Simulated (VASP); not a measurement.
Calculation: r2SCAN meta-GGA, VASP's PBE PAW potentials (set 64) (plane waves; VASP).

VASP ran on this input.

**KPOINTS**
```
Automatic mesh
0
Gamma
5 5 5
0 0 0
```

### POSCAR
```
InAgTe2
1.0
 -3.2525542391   3.2525542391   6.4199152900
  3.2525542391  -3.2525542391   6.4199152900
  3.2525542391   3.2525542391  -6.4199152900
Ag In Te
2 2 4
Cart
  0.0000000000   3.2525542391   3.2099576450
  0.0000000000   0.0000000000   0.0000000000
  3.2525542391   0.0000000000   3.2099576450
  0.0000000000   0.0000000000   6.4199152900
  1.6262771196   1.6020916596  -1.6049788225
  1.6262771195   1.6504625795   4.8149364675
  1.6504625795  -1.6262771196   8.0248941125
  1.6020916596   4.8788313587   1.6049788225
```

### INCAR
```
LWAVE  =  .FALSE.
ISMEAR  =  0   # Gaussian
NELM  =  100   # most electronic steps
LREAL  =  .FALSE.   # projection in real space or not
SIGMA  =  0.05
NSW  =  60   # most ionic steps
SYSTEM  =  InAgTe2
EDIFF  =  1E-6   # SCF stop (eV)
ENCUT  =  400
LASPH  =  .TRUE.   # aspherical one-centre terms
ISIF  =  3
ALGO  =  Normal
LMAXMIX  =  4   # l cut-off of mixed one-centre charges
IBRION  =  2
LMIXTAU  =  .TRUE.
LCHARG  =  .FALSE.
METAGGA  =  R2SCAN
PREC  =  Accurate
EDIFFG  =  -0.02   # ionic stop
```

POTCAR, in this order: Ag In_d Te (PBE.64 set). Program: vasp_std.

Output of the run:

### OUTCAR
```
 ion  position               nearest neighbor table
   1  0.750  0.250  0.500-   5 2.79   6 2.79   7 2.79   8 2.79
   2  0.000  0.000  0.000-   5 2.79   6 2.79   7 2.79   8 2.79
   3  0.250  0.750  0.500-   7 2.82   5 2.82   6 2.82   8 2.82
   4  0.500  0.500  0.000-   6 2.82   7 2.82   8 2.82   5 2.82
   5  0.121  0.125  0.496-   1 2.79   2 2.79   4 2.82   3 2.82
   6  0.629  0.625  0.504-   1 2.79   2 2.79   4 2.82   3 2.82
   7  0.375  0.879  0.004-   1 2.79   2 2.79   3 2.82   4 2.82
   8  0.875  0.371  0.996-   1 2.79   2 2.79   3 2.82   4 2.82
  LATTYP: Found a body centered tetragonal cell.
 ALAT       =     6.5051084782
 C/A-ratio  =     1.9738072967
 Subroutine PRICEL returns:
 Original cell was already a primitive cell.
 Subroutine GETGRP returns: Found  8 space group operations
The static configuration has the point symmetry S_4 .
 The point group associated with its full space group is D_2d.
The dynamic configuration has the point symmetry S_4 .
 Subroutine INISYM returns: Found  8 space group operations
 Subroutine IBZKPT returns following result:
 Found     18 irreducible k-points:

 Following reciprocal coordinates:
            Coordinates               Weight
  0.000000  0.000000  0.000000      1.000000
  0.200000  0.000000  0.000000      8.000000
  0.400000 -0.000000  0.000000      8.000000
  0.200000  0.200000  0.000000      8.000000
  0.400000  0.200000  0.000000     16.000000
 -0.400000  0.200000 -0.000000     16.000000
 -0.200000  0.200000  0.000000      4.000000
  0.400000  0.400000  0.000000      8.000000
 -0.400000  0.400000  0.000000      4.000000
  0.200000  0.200000  0.200000      8.000000
 -0.200000  0.200000  0.200000      4.000000
 -0.400000  0.400000  0.200000      8.000000
 -0.200000  0.400000  0.200000      8.000000
 -0.400000 -0.400000  0.200000      8.000000
 -0.200000 -0.400000  0.200000      8.000000
 -0.200000 -0.200000  0.200000      2.000000
...
```

File OSZICAR:
```
       N       E                     dE             d eps       ncg     rms          rms(c)
DAV:   1     0.359009499173E+03    0.35901E+03   -0.27158E+04  1548   0.134E+03
DAV:   2    -0.146708233736E+03   -0.50572E+03   -0.49113E+03  1673   0.344E+02
DAV:   3    -0.205468481024E+03   -0.58760E+02   -0.57645E+02  1889   0.139E+02
DAV:   4    -0.208095158118E+03   -0.26267E+01   -0.26129E+01  1784   0.303E+01
DAV:   5    -0.208245278782E+03   -0.15012E+00   -0.15008E+00  2490   0.720E+00    0.126E+01
DAV:   6    -0.197971123806E+03    0.10274E+02   -0.11654E+01  1647   0.388E+01    0.992E+00
DAV:   7    -0.193088628535E+03    0.48825E+01   -0.17029E+00  1605   0.915E+00    0.669E+00
DAV:   8    -0.192604618278E+03    0.48401E+00   -0.10433E+00  1698   0.703E+00    0.257E+00
DAV:   9    -0.191302773437E+03    0.13018E+01   -0.18583E+00  1597   0.766E+00    0.111E+00
DAV:  10    -0.192228865656E+03   -0.92609E+00   -0.36524E-01  1592   0.348E+00    0.458E-01
DAV:  11    -0.192471314319E+03   -0.24245E+00   -0.10692E-01  1707   0.165E+00    0.463E-01
DAV:  12    -0.192520493081E+03   -0.49179E-01   -0.52179E-02  1642   0.122E+00    0.461E-01
DAV:  13    -0.192527122981E+03   -0.66299E-02   -0.95810E-03  1626   0.654E-01    0.198E-01
DAV:  14    -0.192529319881E+03   -0.21969E-02   -0.19216E-02  1590   0.621E-01    0.151E-01
DAV:  15    -0.192530492370E+03   -0.11725E-02   -0.15721E-03  1650   0.274E-01    0.168E-01
DAV:  16    -0.192530179063E+03    0.31331E-03   -0.56032E-05  2270   0.373E-02    0.181E-01
DAV:  17    -0.192532340028E+03   -0.21610E-02   -0.71748E-03  1598   0.444E-01    0.120E-01
DAV:  18    -0.192532166246E+03    0.17378E-03   -0.70604E-04  2029   0.152E-01    0.814E-02
DAV:  19    -0.192532998090E+03   -0.83184E-03   -0.48666E-04  1617   0.114E-01    0.429E-02
DAV:  20    -0.192533037824E+03   -0.39734E-04   -0.27515E-05  2093   0.303E-02    0.425E-02
DAV:  21    -0.192533115114E+03   -0.77291E-04   -0.30272E-05  1608   0.297E-02    0.389E-02
DAV:  22    -0.192533127220E+03   -0.12106E-04   -0.18975E-05  1671   0.266E-02    0.276E-02
DAV:  23    -0.192533130657E+03   -0.34363E-05   -0.24180E-06  1216   0.101E-02    0.264E-02
DAV:  24    -0.192533129777E+03    0.87962E-06   -0.58607E-07  1101   0.397E-03
   1 F= -.19253313E+03 E0= -.19253313E+03  d E =-.192533E+03
```

OUTCAR:
```
------------------------ aborting loop because EDIFF is reached ----------------------------------------
  FORCE on cell =-STRESS in cart. coord.  units (eV):
  Direction    XX          YY          ZZ          XY          YZ          ZX
  --------------------------------------------------------------------------------------
  Total        0.0967426      0.0967426      0.0476418      0.0000000      0.0000000      0.0000000
  in kB        0.5705452      0.5705452      0.2809705      0.0000000      0.0000000      0.0000000
  external PRESSURE =       0.4740203 kB  Pullay stress =       0.0000000 kB
  volume of cell :      271.67
      direct lattice vectors                 reciprocal lattice vectors
    -3.252554239  3.252554239  6.419915290     0.000000000  0.153725338  0.077882648
     3.252554239 -3.252554239  6.419915290     0.153725338  0.000000000  0.077882648
     3.252554239  3.252554239 -6.419915290     0.153725338  0.153725338  0.000000000
 POSITION                                       TOTAL-FORCE (eV/Angst)
 -----------------------------------------------------------------------------------
      0.00000      3.25255      3.20996         0.000000      0.000000      0.000000
      0.00000      0.00000      0.00000         0.000000      0.000000      0.000000
      3.25255      0.00000      3.20996         0.000000      0.000000      0.000000
      0.00000      0.00000      6.41992         0.000000      0.000000     -0.000000
      1.62628      1.60209     -1.60498         0.000000      0.001556      0.000000
      1.62628      1.65046      4.81494         0.000000     -0.001556      0.000000
      1.65046     -1.62628      8.02489        -0.001556      0.000000      0.000000
      1.60209      4.87883      1.60498         0.001556      0.000000      0.000000
 -----------------------------------------------------------------------------------
    total drift:                               -0.000241     -0.000241     -0.000155
  FREE ENERGIE OF THE ION-ELECTRON SYSTEM (eV)
  ---------------------------------------------------
  free  energy   TOTEN  =      -192.5331297771 eV

  energy  without entropy=     -192.5331297771  energy(sigma->0) =     -192.53312978

 reached required accuracy - stopping structural energy minimisation
```
(Selected blocks of OUTCAR.)

OUTCAR:
```
 val. band max:        4.1106958934   @ k =   0.0000   0.0000   0.0000

 cond. band min:       4.6492286410   @ k =   0.0000   0.0000   0.0000


 Fermi energy:         4.3435122414

 k-point     1 :       0.0000    0.0000    0.0000
  band No.  band energies     occupation
      1     -11.2000      2.00000
      2     -11.1960      2.00000
      3     -11.1960      2.00000
      4     -11.1287      2.00000
      5     -11.1127      2.00000
      6     -11.1127      2.00000
      7     -11.0507      2.00000
      8     -11.0442      2.00000
      9     -11.0421      2.00000
     10     -11.0320      2.00000
     11      -7.9740      2.00000
     12      -6.8293      2.00000
     13      -6.8293      2.00000
     14      -6.8147      2.00000
     15      -2.2033      2.00000
     16      -1.0129      2.00000
     17      -0.2809      2.00000
     18      -0.1564      2.00000
     19      -0.1355      2.00000
     20      -0.1355      2.00000
     21       0.1524      2.00000
     22       0.1921      2.00000
     23       0.2302      2.00000
     24       0.2302      2.00000
     25       0.4893      2.00000
     26       0.5061      2.00000
     27       0.6783      2.00000
     28       1.0326      2.00000
     29       1.0326      2.00000
     30       1.5258      2.00000
     31       1.8132      2.00000
     32       2.1805      2.00000
     33       2.1805      2.00000
     34       4.0247      2.00000
     35       4.0247      2.00000
     36       4.1107      2.00000
     37       4.6492      0.00000
     38       6.3085      0.00000
     39       6.4680      0.00000
     40       7.9304      0.00000
     41       7.9304      0.00000
     42       8.2226      0.00000
     43       8.4726      0.00000

 k-point     2 :       0.2000    0.0000    0.0000
  band No.  band energies     occupation
      1     -11.2001      2.00000
      2     -11.1967      2.00000
      3     -11.1922      2.00000
      4     -11.1303      2.00000
      5     -11.1176      2.00000
...
```

Unless said otherwise, spin-orbit coupling is left out, though it shifts the bands of the heavy elements here.

The structure was generated: InAgTe2 was put into the chalcopyrite type (I-42d), which need not be its known phase. It was relaxed first. The start is the result of an earlier pass.
